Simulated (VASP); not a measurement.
# BeW3N (Pm-3m) in VASP: relaxation of cell and atoms with PBE

Aim: the relaxation of cell and atoms of BeW3N with PBE.

Program: VASP 6.6.1. These are calculated values, not measurements. Logs are shortened: lines on timing, memory, paths and dates and some standing lists are left out, and cuts for length are marked.

## (1) The cell of the first run

It takes space group Pm-3m (No. 221, cubic). Conventional cell: a = 3.832 Å, b = 3.832 Å, c = 3.832 Å, α = 90.00°, β = 90.00°, γ = 90.00°. Within 2.5 Å of Be (site symmetry m-3m) lie 6 W at 1.92 Å. Within 2.5 Å of W (site symmetry 4/mmm) lie 2 Be at 1.92 Å. N (site symmetry m-3m) has 12 W at 2.71 Å and 8 Be at 3.32 Å within 3.6 Å.

The cell was generated, and may not be a known phase.

## (2) Relaxation of cell and atoms, PBE

INCAR

```
SYSTEM = BeW3N
ALGO = Normal ; EDIFF = 1E-7
EDIFFG = -0.04 ; ENCUT = 600
GGA = PE ; GGA_COMPAT = .False.
IBRION = 2 ; ISIF = 3
ISMEAR = 0 ; LASPH = .True.
LCHARG = .False. ; LREAL = .False.
LWAVE = .False. ; NELM = 120
NELMIN = 4 ; NSW = 90
PREC = Accurate ; SIGMA = 0.1
```

KPOINTS

```
k-points
0
Gamma
  4 4 4
  0 0 0
```

POSCAR

```
BeW3N
1.0
    3.8320692700      0.0000000000      0.0000000000
    0.0000000000      3.8320692700      0.0000000000
    0.0000000000      0.0000000000      3.8320692700
Be W N
1 3 1
Direct
    0.5000000000      0.5000000000      0.5000000000
    0.5000000000      0.5000000000      0.0000000000
    0.0000000000      0.5000000000      0.5000000000
    0.5000000000      0.0000000000      0.5000000000
    0.0000000000      0.0000000000      0.0000000000
```

Potentials or basis: VASP PAW PBE potentials, release 64 (Be, W_sv, N).

Command:

```bash
$ cat potpaw_PBE.64/Be/POTCAR potpaw_PBE.64/W_sv/POTCAR potpaw_PBE.64/N/POTCAR > POTCAR
$ mpirun -np 1 vasp_std > vasp.out
```

OUTCAR:

```text
SYSTEM = BeW3N
   EDIFF = 1E-7
   EDIFFG = -0.04
   ENCUT = 600
   GGA = PE
   IBRION = 2
   ISIF = 3
   ISMEAR = 0
   LASPH = .True.
   LREAL = .False.
   NELM = 120
   NELMIN = 4
   NSW = 90
   PREC = Accurate

 ion  position               nearest neighbor table
   1  0.500  0.500  0.500-   2 1.92   3 1.92   4 1.92   2 1.92   4 1.92   3 1.92
   2  0.500  0.500  0.000-   1 1.92   1 1.92   4 2.71   3 2.71   3 2.71   4 2.71   4 2.71   4 2.71
                             3 2.71   3 2.71
   3  0.000  0.500  0.500-   1 1.92   1 1.92   4 2.71   2 2.71   4 2.71   2 2.71   2 2.71   4 2.71
                             2 2.71   4 2.71
   4  0.500  0.000  0.500-   1 1.92   1 1.92   3 2.71   2 2.71   2 2.71   2 2.71   3 2.71   2 2.71
                             3 2.71   3 2.71
   5  0.000  0.000  0.000-

  LATTYP: Found a simple cubic cell.
 ALAT       =     3.8320692700

  Lattice vectors:

 A1 = (   3.8320692700,   0.0000000000,   0.0000000000)
 A2 = (   0.0000000000,   3.8320692700,   0.0000000000)
 A3 = (   0.0000000000,   0.0000000000,   3.8320692700)

Analysis of symmetry for initial positions (statically):
=====================================================================
 Subroutine PRICEL returns:
 Original cell was already a primitive cell.

 Routine SETGRP: Setting up the symmetry group for a
 simple cubic supercell.

 Subroutine GETGRP returns: Found 48 space group operations
 (whereof 48 operations were pure point group operations)
 out of a pool of 48 trial point group operations.

The static configuration has the point symmetry O_h .

Analysis of symmetry for dynamics (positions and initial velocities):
=====================================================================
 Subroutine PRICEL returns:
 Original cell was already a primitive cell.

 Routine SETGRP: Setting up the symmetry group for a
 simple cubic supercell.

 Subroutine GETGRP returns: Found 48 space group operations
 (whereof 48 operations were pure point group operations)
 out of a pool of 48 trial point group operations.

The dynamic configuration has the point symmetry O_h .

 Subroutine INISYM returns: Found 48 space group operations
 (whereof 48 operations are pure point group operations),
 and found     1 'primitive' translations

----------------------------------------------------------------------------------------

                                     Primitive cell

  volume of cell :      56.2730

  direct lattice vectors                    reciprocal lattice vectors
     3.832069270  0.000000000  0.000000000     0.260955617  0.000000000  0.000000000
     0.000000000  3.832069270  0.000000000     0.000000000  0.260955617  0.000000000
     0.000000000  0.000000000  3.832069270     0.000000000  0.000000000  0.260955617

  length of vectors
     3.832069270  3.832069270  3.832069270     0.260955617  0.260955617  0.260955617

  position of ions in fractional coordinates (direct lattice)
     0.500000000  0.500000000  0.500000000
     0.500000000  0.500000000  0.000000000
     0.000000000  0.500000000  0.500000000
     0.500000000  0.000000000  0.500000000
     0.000000000  0.000000000  0.000000000

  ion indices of the primitive-cell ions
   primitive index   ion index
                 1           1
                 2           2
                 3           3
                 4           4
                 5           5

----------------------------------------------------------------------------------------

 KPOINTS: k-points

Automatic generation of k-mesh.
 Grid dimensions read from file:
 generate k-points for:    4    4    4

 Generating k-lattice:

  Cartesian coordinates                     Fractional coordinates (reciprocal lattice)
     0.065238904  0.000000000  0.000000000     0.250000000  0.000000000  0.000000000
     0.000000000  0.065238904  0.000000000     0.000000000  0.250000000  0.000000000
     0.000000000  0.000000000  0.065238904     0.000000000  0.000000000  0.250000000

  Length of vectors
     0.065238904  0.065238904  0.065238904

  Shift w.r.t. Gamma in fractional coordinates (k-lattice)
     0.000000000  0.000000000  0.000000000

 Subroutine IBZKPT returns following result:
 ===========================================

 Found     10 irreducible k-points:

 Following reciprocal coordinates:
            Coordinates               Weight
  0.000000  0.000000  0.000000      1.000000
  0.250000  0.000000  0.000000      6.000000
  0.500000  0.000000  0.000000      3.000000
  0.250000  0.250000  0.000000     12.000000
  0.500000  0.250000  0.000000     12.000000
  0.500000  0.500000  0.000000      3.000000
  0.250000  0.250000  0.250000      8.000000
  0.500000  0.250000  0.250000     12.000000
  0.500000  0.500000  0.250000      6.000000
  0.500000  0.500000  0.500000      1.000000
   k-points           NKPTS =     10   k-points in BZ     NKDIM =     10   number of bands    NBANDS=     29
   number of dos      NEDOS =    301   number of ions     NIONS =      5
   total plane-waves  NPLWV =  32768
   dimension x,y,z NGX =    32 NGY =   32 NGZ =   32
   dimension x,y,z NGXF=    64 NGYF=   64 NGZF=   64
   ions per type =               1   3   1
   NGX,Y,Z   is equivalent  to a cutoff of  13.88, 13.88, 13.88 a.u.
   NGXF,Y,Z  is equivalent  to a cutoff of  27.76, 27.76, 27.76 a.u.
 SYSTEM =  BeW3N
   PREC   = accura    normal or accurate (medium, high low for compatibility)
   ISTART =      0    job   : 0-new  1-cont  2-samecut
   ICHARG =      2    charge: 1-file 2-atom 10-const
   ISPIN  =      1    spin polarized calculation?
   LNONCOLLINEAR =      F non collinear calculations
   LSORBIT =      F    spin-orbit coupling
   LASPH  =      T    aspherical Exc in radial PAW
   ENCUT  =  600.0 eV  44.10 Ry    6.64 a.u.   7.65  7.65  7.65*2*pi/ulx,y,z
   NELM   =    120;   NELMIN=  4; NELMDL= -5     # of ELM steps
   EDIFF  = 0.1E-06   stopping-criterion for ELM
   LREAL  =      F    real-space projection
   EDIFFG = -.4E-01   stopping-criterion for IOM
   NSW    =     90    number of steps for IOM
   IBRION =      2    ionic relax: 0-MD 1-quasi-New 2-CG
   NFREE  =      1    steps in history (QN), initial steepest desc. (CG)
   ISIF   =      3    stress and relaxation
   ISYM   =      2    0-nonsym 1-usesym 2-fastsym
   POTIM  = 0.5000    time-step for ionic-motion
   TEBEG  =    0.0;   TEEND  =   0.0 temperature during run
   PSTRESS=    0.0 pullay stress
   NELECT =      49.0000    total number of electrons
   NUPDOWN=      -1.0000    fix difference up-down
   EMIN   =  10.00;   EMAX   =-10.00  energy-range for DOS
   EFERMI =   0.00;   METHOD = LEGACY
   ISMEAR =     0;   SIGMA  =   0.10  broadening in eV -4-tet -1-fermi 0-gaus
   EFERMI_NEDOS =   21; number of points for ismear=-14 and -15
   IALGO  =     38    algorithm
   IMIX   =      4    mixing-type and parameters
     AMIX     =   0.40;   BMIX     =  1.00
     AMIX_MAG =   1.60;   BMIX_MAG =  1.00
  volume/ion in A,a.u.               =      11.25        75.95
  Fermi-wavevector in a.u.,A,eV,Ry     =   1.563292  2.954194 33.251042  2.443883
  Thomas-Fermi vector in A             =   2.666085
   LORBIT       =      0    0 simple, 1 ext, 2 COOP (PROOUT), +10 PAW based schemes
   GGA     = PE    functional components
   LHFCALC =     F    Hartree Fock is set to
   AEXX    =    0.0000 exact exchange contribution
   IVDW    =     0    specifies the selected vdW correction
   LEPSILON=     F    determine dielectric tensor
   LRPA    =     F    only Hartree local field effects (RPA)
 conjugate gradient relaxation of ions
 non-spin polarized calculation
 Gauss-broadening in eV      SIGMA  =   0.10
  energy-cutoff  :      600.00
  volume of cell :       56.27
 maximum number of plane-waves:      1924
 NGX is ok and might be reduce to    32
   NGX = 15   NGY = 15   NGZ = 15

--------------------------------------- Ionic step        1  -------------------------------------------

 number of electron      48.9999989 magnetization

 Free energy of the ion-electron system (eV)
  ---------------------------------------------------
  ext. energy  EPLUGINS =         0.00000000
  ---------------------------------------------------
  free energy    TOTEN  =       -37.21558328 eV

  energy without entropy =      -37.19515402  energy(sigma->0) =      -37.20536865

 E-fermi :  11.4282     XC(G=0): -13.5720

 val. band max:       11.3734861011   @ k =   0.5000   0.0000   0.0000
 cond. band min:      11.4501151724   @ k =   0.5000   0.2500   0.2500
 fundamental gap:      0.0766290713
 Fermi energy:        11.4282085988

 k-point     1 :       0.0000    0.0000    0.0000
  band No.  band energies     occupation
      1     -62.4366      2.00000
      2     -62.2224      2.00000
      3     -62.2224      2.00000
      4     -27.5371      2.00000
      5     -27.5371      2.00000
      6     -27.5371      2.00000
[... 21 lines left out ...]
     28      14.3659      0.00000
     29      14.3659      0.00000
[... 752 lines left out ...]
 POSITION                                       TOTAL-FORCE (eV/Angst)
 -----------------------------------------------------------------------------------
      2.09581      2.09581      2.09581         0.000000     -0.000000      0.000000
      2.09581      2.09581      0.00000         0.000000     -0.000000      0.000000
      0.00000      2.09581      2.09581        -0.000000      0.000000      0.000000
      2.09581      0.00000      2.09581         0.000000      0.000000      0.000000
      0.00000      0.00000      0.00000         0.000000     -0.000000      0.000000
 -----------------------------------------------------------------------------------
    total drift:                                0.000000     -0.000000     -0.000000

  FREE ENERGIE OF THE ION-ELECTRON SYSTEM (eV)
  ---------------------------------------------------
  free  energy   TOTEN  =       -40.6217026865 eV

  energy  without entropy=      -40.5836812618  energy(sigma->0) =      -40.60269197

--------------------------------------- Ionic step        5  -------------------------------------------

 number of electron      49.0000009 magnetization

 Free energy of the ion-electron system (eV)
  ---------------------------------------------------
  ext. energy  EPLUGINS =         0.00000000
  ---------------------------------------------------
  free energy    TOTEN  =       -40.62436129 eV

  energy without entropy =      -40.58690502  energy(sigma->0) =      -40.60563315

 E-fermi :   7.9593     XC(G=0): -12.1788

 val. band max:        7.9530849657   @ k =   0.5000   0.5000   0.0000
 cond. band min:       7.9738470562   @ k =   0.5000   0.2500   0.2500
 fundamental gap:      0.0207620905
 Fermi energy:         7.9593317499

 k-point     1 :       0.0000    0.0000    0.0000
  band No.  band energies     occupation
      1     -66.2440      2.00000
      2     -66.1775      2.00000
      3     -66.1775      2.00000
      4     -30.7235      2.00000
      5     -30.7235      2.00000
      6     -30.7235      2.00000
[... 21 lines left out ...]
     28       9.8063      0.00000
     29       9.8063      0.00000
[... 299 lines left out ...]
 VOLUME and BASIS-vectors are now :
 -----------------------------------------------------------------------------
  energy-cutoff  :      600.00
  volume of cell :       73.06
      direct lattice vectors                 reciprocal lattice vectors
     4.180416642  0.000000000  0.000000000     0.239210606 -0.000000000 -0.000000000
     0.000000000  4.180416642  0.000000000    -0.000000000  0.239210606 -0.000000000
     0.000000000  0.000000000  4.180416642    -0.000000000 -0.000000000  0.239210606

 POSITION                                       TOTAL-FORCE (eV/Angst)
 -----------------------------------------------------------------------------------
      2.09021      2.09021      2.09021        -0.000000     -0.000000      0.000000
      2.09021      2.09021      0.00000         0.000000     -0.000000      0.000000
      0.00000      2.09021      2.09021        -0.000000      0.000000      0.000000
      2.09021      0.00000      2.09021         0.000000      0.000000      0.000000
      0.00000      0.00000      0.00000         0.000000     -0.000000      0.000000
 -----------------------------------------------------------------------------------
    total drift:                                0.000000     -0.000000     -0.000000

  FREE ENERGIE OF THE ION-ELECTRON SYSTEM (eV)
  ---------------------------------------------------
  free  energy   TOTEN  =       -40.6243612859 eV

  energy  without entropy=      -40.5869050220  energy(sigma->0) =      -40.60563315

 reached required accuracy - stopping structural energy minimisation
```

Run time: 3.6 min. Hardware: 1 thread of Intel Xeon (Emerald Rapids), shared host; peak memory 0.2 GiB.

Results:

```yaml
Free_energy: -40.6244 eV
Relaxed_volume: 14.61 Å³/atom
Relaxed_cell: a = 4.180 Å, b = 4.180 Å, c = 4.180 Å, α = 90.00°, β = 90.00°, γ = 90.00°
Space_group_after_relaxing_to_0.1_Å: Pm-3m (No. 221)
Pressure_after_relaxing: 0.0 GPa
Band_gap_on_the_k_mesh: zero (an odd number of electrons rules out a gap without spin polarisation)
```

Final structure:
```
Be W N
1.0
     4.18042    0.00000    0.00000
     0.00000    4.18042    0.00000
     0.00000    0.00000    4.18042
Be W N
1 3 1
Direct
  0.50000 0.50000 0.50000
  0.50000 0.50000 0.00000
  0.00000 0.50000 0.50000
  0.50000 0.00000 0.50000
  0.00000 0.00000 0.00000
```

Caveat: the k points lie up to 0.38 Å⁻¹ apart in the final cell, too coarse for converged energies and pressures of a metal; the volume moved by over 15 % at a fixed basis, so the end points are rough; spin-orbit coupling is left out, which moves the levels of the heavy elements.

The gap in the log of VASP goes by the Fermi energy; the results here count the filled bands.